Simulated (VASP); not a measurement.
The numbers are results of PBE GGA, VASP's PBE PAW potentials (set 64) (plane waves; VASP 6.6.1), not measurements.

A VASP calculation is set up with these files.

### KPOINTS
```
K-points
0
G
 6 6 4
0 0 0
```

POSCAR:
```
Te
5.8374660
  0.3883807336  -0.6592412070   0.0000000000
  0.3883807336   0.6592412070   0.0000000000
  0.0000000000   0.0000000000   1.0000000533
Te
3
direct
  1.0000000000   0.2663042007   0.6666670000
  0.7336957993   0.7336957993   0.0000000000
  0.2663042007   1.0000000000   0.3333330000
```

### INCAR
```
SYSTEM = Te
PREC = Accurate
ENCUT = 480
EDIFF = 1E-7
NELM = 100
ALGO = Normal
LREAL = .FALSE.
LASPH = .TRUE.
ISMEAR = 0
SIGMA = 0.05
GGA = PE
LMAXMIX = 4
LWAVE = .FALSE.
LCHARG = .FALSE.
ISIF = 2
```

POTCAR, in this order: Te (PBE.64 set). Program: vasp_std.

The resulting files:

**OSZICAR**
```
       N       E                     dE             d eps       ncg     rms          rms(c)
DAV:   1     0.765195149748E+02    0.76520E+02   -0.63156E+03  1222   0.104E+03
DAV:   2    -0.410174569772E+01   -0.80621E+02   -0.76762E+02  1609   0.151E+02
DAV:   3    -0.931830959518E+01   -0.52166E+01   -0.51806E+01  1522   0.448E+01
DAV:   4    -0.941437463160E+01   -0.96065E-01   -0.96037E-01  1571   0.730E+00
DAV:   5    -0.941574396437E+01   -0.13693E-02   -0.13693E-02  1544   0.807E-01    0.125E+01
DAV:   6    -0.939927099682E+01    0.16473E-01   -0.20044E-02  1317   0.970E-01    0.792E+00
DAV:   7    -0.939697546825E+01    0.22955E-02   -0.42163E-02  1267   0.144E+00    0.310E-01
DAV:   8    -0.939630283727E+01    0.67263E-03   -0.76802E-03  1242   0.565E-01    0.162E-01
DAV:   9    -0.939633904465E+01   -0.36207E-04   -0.21831E-04  1586   0.113E-01    0.114E-01
DAV:  10    -0.939638822422E+01   -0.49180E-04   -0.58953E-05  1252   0.549E-02    0.210E-02
DAV:  11    -0.939638276005E+01    0.54642E-05   -0.21831E-05  1257   0.323E-02    0.159E-02
DAV:  12    -0.939638294743E+01   -0.18738E-06   -0.25508E-06  1477   0.102E-02    0.388E-03
DAV:  13    -0.939638319593E+01   -0.24850E-06   -0.61339E-07  1247   0.538E-03    0.313E-03
DAV:  14    -0.939638319295E+01    0.29758E-08   -0.67747E-08   681   0.173E-03
   1 F= -.93963832E+01 E0= -.93963828E+01  d E =-.758426E-06
```

### OUTCAR
```
------------------------ aborting loop because EDIFF is reached ----------------------------------------
  FORCE on cell =-STRESS in cart. coord.  units (eV):
  Direction    XX          YY          ZZ          XY          YZ          ZX
  --------------------------------------------------------------------------------------
  Total        0.8360790      1.3565841      1.7847051      0.0000000      0.3445936      0.0000000
  in kB       13.1508181     21.3379239     28.0719063      0.0000000      5.4201666      0.0000000
  external PRESSURE =      20.8535494 kB  Pullay stress =       0.0000000 kB
  volume of cell :      101.86
      direct lattice vectors                 reciprocal lattice vectors
     2.267159327 -3.848298132  0.000000000     0.220540301 -0.129927564  0.000000000
     2.267159327  3.848298132  0.000000000     0.220540301  0.129927564  0.000000000
     0.000000000  0.000000000  5.837466311     0.000000000  0.000000000  0.171307198
 POSITION                                       TOTAL-FORCE (eV/Angst)
 -----------------------------------------------------------------------------------
      0.60375      1.02482      3.89165         0.097823      0.264797      0.059203
      3.32681      0.00000      0.00000        -0.195647      0.000000      0.000000
      0.60375     -1.02482      1.94582         0.097823     -0.264797     -0.059203
 -----------------------------------------------------------------------------------
    total drift:                               -0.000029     -0.000000      0.000000
  FREE ENERGIE OF THE ION-ELECTRON SYSTEM (eV)
  ---------------------------------------------------
  free  energy   TOTEN  =        -9.3963831930 eV

  energy  without entropy=       -9.3963824345  energy(sigma->0) =       -9.39638281
```
(Selected blocks of OUTCAR.)

The compound is Te in the trig structure. This cell was strained or had an atom moved on purpose.
